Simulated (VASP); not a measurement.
Input:

```
MoN
1.0
    2.83118     0.00000     0.00000
   -1.41559     2.45187     0.00000
    0.00000     0.00000     2.81523
Mo N
1 1
Direct
  0.00000   0.00000   0.00000
  0.66667   0.33333   0.50000
```

These are LDA (Ceperley-Alder, Perdew-Zunger), VASP's LDA PAW potentials (set 64) (plane waves; VASP 6.6.1) values and carry that method's errors. Numerical set-up: 650 eV cut-off, 13×13×12 Γ-centred mesh, first-order Methfessel-Paxton smearing of 0.10 eV, potentials Mo_sv N.

Finite-difference elastic constants of metals are sensitive to mesh and smearing; shear constants can be off by tens of GPa.

Question: Give the elastic stiffness tensor with the ions relaxed (GPa, in the frame of the cell).

Answer: 
|  | xx | yy | zz | yz | xz | xy |
|---|---|---|---|---|---|---|
| xx | 681 | 193 | 259 | 0.0 | 0.0 | 0.0 |
| yy | 193 | 681 | 259 | 0.0 | 0.0 | 0.0 |
| zz | 259 | 259 | 809 | 0.0 | 0.0 | 0.0 |
| yz | 0.0 | 0.0 | 0.0 | 175 | 0.0 | 0.0 |
| xz | 0.0 | 0.0 | 0.0 | 0.0 | 175 | 0.0 |
| xy | 0.0 | 0.0 | 0.0 | 0.0 | 0.0 | 244 |

Question: Estimate the Hill bulk modulus, Hill shear modulus, Young's modulus, Poisson's ratio.

Answer: 
```json
{
  "hill_bulk_modulus": "396 GPa",
  "hill_shear_modulus": "213 GPa",
  "Young's modulus": "542 GPa",
  "Poisson's ratio": "0.272"
}
```

The structure comes from a computed database's MoN entry (P-6m2); how it stands against other phases isn't given here. It was relaxed first, which changed the volume by -5 %. The electron count is odd and the run is not spin-polarised, which forces a metal.
